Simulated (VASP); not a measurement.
Data:

```xyz
6
Lattice="-3.3516 4.7426 2.9470 3.3516 -4.7426 2.9470 3.3516 4.7426 -2.9470" Properties=species:S:1:pos:R:3 pbc="T T T"
Si     0.0083     0.0290     4.3633
Si    -0.0360    -0.0880     1.5039
Se     1.2788    -1.0842     2.9158
Se     2.1176     5.9393     0.0570
Se     1.3290     1.1114    -0.0646
Se     2.0056     3.5778     3.0125
```

These are PBE GGA, VASP's PBE PAW potentials (set 64) (plane waves; VASP 6.6.1) values and carry that method's errors. Run with 300 eV cut-off, 4×4×3 Γ-centred mesh, Gaussian smearing of 0.010 eV, potentials Si Se.

### Question
Predict the energy per atom (σ→0), pressure.

### Answer

```yaml
energy per atom (σ→0): -4.524 eV/atom
pressure: 3.15 GPa
```

Total energies compare only between runs with the same potentials, cut-off and functional.

The structure comes from a computed database's SiSe2 entry; how it stands against other phases isn't given here. The cell was not relaxed at this level, atoms are displaced from their ideal sites.
